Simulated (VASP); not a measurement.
Output of a VASP run:

**OSZICAR**
```
       N       E                     dE             d eps       ncg     rms          rms(c)
DAV:   1     0.433742498974E+03    0.43374E+03   -0.32070E+04  1320   0.189E+03
DAV:   2     0.826780166990E-01   -0.43366E+03   -0.41973E+03  1470   0.396E+02
DAV:   3    -0.251496200984E+02   -0.25232E+02   -0.24972E+02  1534   0.936E+01
DAV:   4    -0.254678714751E+02   -0.31825E+00   -0.31786E+00  1418   0.113E+01
DAV:   5    -0.254709082941E+02   -0.30368E-02   -0.30354E-02  1549   0.106E+00    0.222E+01
DAV:   6    -0.216380025967E+02    0.38329E+01   -0.24582E+01  1639   0.369E+01    0.128E+01
DAV:   7    -0.213821520343E+02    0.25585E+00   -0.22546E+00  1415   0.126E+01    0.929E+00
DAV:   8    -0.215022728087E+02   -0.12012E+00   -0.16203E+00  1454   0.685E+00    0.421E+00
DAV:   9    -0.213649547455E+02    0.13732E+00   -0.39437E-01  1677   0.404E+00    0.113E+00
DAV:  10    -0.213613257167E+02    0.36290E-02   -0.53867E-02  1366   0.129E+00    0.179E-01
DAV:  11    -0.213613529783E+02   -0.27262E-04   -0.10169E-03  1585   0.186E-01    0.122E-01
DAV:  12    -0.213613966179E+02   -0.43640E-04   -0.13573E-04  1509   0.104E-01    0.552E-02
DAV:  13    -0.213613743273E+02    0.22291E-04   -0.99824E-05  1872   0.838E-02    0.131E-02
DAV:  14    -0.213613755291E+02   -0.12019E-05   -0.13612E-05  1347   0.229E-02    0.111E-02
DAV:  15    -0.213613748487E+02    0.68042E-06   -0.31059E-06  1134   0.108E-02
   1 F= -.18094819E+02 E0= -.18094950E+02  d E =-.180948E+02
```

### OUTCAR
```
------------------------ aborting loop because EDIFF is reached ----------------------------------------
  FORCE on cell =-STRESS in cart. coord.  units (eV):
  Direction    XX          YY          ZZ          XY          YZ          ZX
  --------------------------------------------------------------------------------------
  Total        3.2538329      3.2538329      3.2538329     -0.0000000      0.0000000      0.0000000
  in kB       49.8052580     49.8052580     49.8052580     -0.0000000      0.0000000      0.0000000
  external PRESSURE =      -0.1947420 kB  Pullay stress =      50.0000000 kB
  volume of cell :      104.67
      direct lattice vectors                 reciprocal lattice vectors
     4.712776855  0.000000000  0.000000000     0.212189126  0.000000000  0.000000000
     0.000000000  4.712776855  0.000000000     0.000000000  0.212189126  0.000000000
     0.000000000  0.000000000  4.712776855     0.000000000  0.000000000  0.212189126
  FREE ENERGIE OF THE ION-ELECTRON SYSTEM (eV)
  ---------------------------------------------------
  free  energy   TOTEN  =       -21.3613748487 eV

  energy  without entropy=      -21.3617665333  energy(sigma->0) =      -21.36150541
  enthalpy is  TOTEN    =       -18.0948192658 eV   P V=        3.2665555830

 reached required accuracy - stopping structural energy minimisation
```
(Selected blocks of OUTCAR.)

POSCAR:
```
Ag2O
1
    4.7127768547    -0.0000000000     0.0000000000
    0.0000000000     4.7127768547     0.0000000000
    0.0000000000     0.0000000000     4.7127768547
Ag O
4 2
Direct
  0.7500000000   0.2500000000   0.7500000000
  0.2500000000   0.7500000000   0.7500000000
  0.7500000000   0.7500000000   0.2500000000
  0.2500000000   0.2500000000   0.2500000000
  0.0000000000   0.0000000000   0.0000000000
  0.5000000000   0.5000000000   0.5000000000
```

### Question
Reconstruct the remaining input files.

### Answer
Several could match; the one computed here: the input of the run itself, PBE GGA, plane waves, VASP's PBE PAW potentials (set 64).

INCAR:
```
! general
SYSTEM   =  Ag2O
PREC     =  Accurate
ENCUT    =  620
LREAL    =  .FALSE.
LASPH    =  .TRUE.

! electronic loop
EDIFF    =  1E-6
NELM     =  100
ALGO     =  Normal
LMAXMIX  =  4

! smearing
ISMEAR   =  1
SIGMA    =  0.1

! functional
GGA      =  PE

! ions
IBRION   =  2
NSW      =  40
ISIF     =  3
EDIFFG   =  -0.02
PSTRESS  =  50

! output
LWAVE    =  .FALSE.
LCHARG   =  .FALSE.
```

### KPOINTS
```
Automatic mesh
0
Gamma
7 7 7
0 0 0
```

POTCAR, in this order: Ag O (PBE.64 set). Program: vasp_std.

The compound is Ag2O in the cuprite structure. It was relaxed first under an external pressure of 5 GPa.
